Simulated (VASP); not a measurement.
VASP runs on CeO (space group Fm-3m) share one base input (LDA (Ceperley-Alder, Perdew-Zunger), plane waves, VASP's LDA PAW potentials (set 64)) and change the settings named in each case.

**KPOINTS**
```
K-points
0
Gamma
 15 15 15
0 0 0
```

### INCAR
```
! general
SYSTEM   =  CeO
PREC     =  Accurate
ENCUT    =  400
LREAL    =  F
LASPH    =  T

! electronic loop
EDIFF    =  1E-6
NELM     =  100
ALGO     =  Normal
LMAXMIX  =  6

! smearing
ISMEAR   =  0
SIGMA    =  0.1

! ions
ISIF     =  2

! output
LWAVE    =  F
LCHARG   =  F
```

POSCAR:
```
CeO
3.511690
  0.0000000000   0.7071068346   0.7071068346
  0.7071068346   0.0000000000   0.7071068346
  0.7071068346   0.7071068346   0.0000000000
Ce O
1 1
Cartesian
  0.0000000000   0.0000000000   0.0000000000
  0.7071068346   0.7071068346   0.7071068346
```

POTCAR, in this order: Ce O (LDA.64 set). Program: vasp_std.

```json
[
 {"change": "base run", "E(σ→0) (eV/atom)": "-9.2959", "pressure (GPa)": "-10.98", "−TS (eV)": "-0.0126"},
 {"change": "GGA = PS, POTCAR Ce O (PBE.64 set)", "E(σ→0) (eV/atom)": "-8.8601", "pressure (GPa)": "-8.40", "−TS (eV)": "-0.0115"},
 {"change": "GGA_COMPAT = .FALSE., LNONCOLLINEAR = .TRUE., LSORBIT = .TRUE., MAGMOM = 0.0 0.0 0.0 0.0 0.0 0.0, program vasp_ncl", "E(σ→0) (eV/atom)": "-9.4771", "pressure (GPa)": "-10.91", "−TS (eV)": "-0.0137"},
 {"change": "KPOINTS 5×5×5 Γ-centred mesh", "E(σ→0) (eV/atom)": "-9.2891", "pressure (GPa)": "-10.76", "−TS (eV)": "-0.0259"},
 {"change": "LDAU = .TRUE., LDAUJ = 0 0, LDAUL = 3 -1, LDAUTYPE = 2, LDAUU = 7.0 0", "E(σ→0) (eV/atom)": "-7.8288", "pressure (GPa)": "-3.94", "−TS (eV)": "-0.0045"}
]
```
 Energies of different potentials or functionals have different zeros.  At 400 eV the pressure can carry a Pulay error.

Left out are runs that ran out of time, are held back, or changed the cell or the kind of run, fixed moments of cells without a moment, rows past the twelfth, gaps on odd meshes, pressures of charged cells and columns that move by less than the noise.

The structure comes from a computed database's CeO entry (Fm-3m); how it stands against other phases isn't given here. The cell was not relaxed at this level. No run was started with a magnetic moment: the spin–orbit run, which allows one, began from zero moments, and the others were not spin-polarised. With U on the Ce 4f shell a magnetic state may well lie lower, so the +U row's energy and pressure belong to the non-magnetic state only.
